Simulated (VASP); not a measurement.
G0W0@PBE gap of AlAs (zinc blende) on a 4×4×4 Γ-centred mesh, against ENCUTGW, at NBANDS = 192 and NOMEGA = 64; VASP with its GW potentials, 350 eV. The gap is the smallest on this mesh. Fit it as a straight line in ENCUTGW^(−3/2).

```
ENCUTGW  gap (eV)
-------  --------
120         1.961
160         2.005
200         2.021
250         2.026
```

Q: Fit the rows as the text says and predict the value at 300.

A: The intercept is 2.065 eV. The line misses the rows by up to 0.006 and gives 2.039 at 300. The run gave 2.027, -0.012 from the line, so the form doesn't hold that far. With NBANDS held at 192 the gap flattens as ENCUTGW grows, and the intercept isn't its limit. The power law is meant for bands and cutoff raised together.

Left out are failed runs, those that VASP or the mesh makes unfit, and the lowest settings.

The compound is AlAs in the zinc blende structure. The cell was not relaxed at this level.
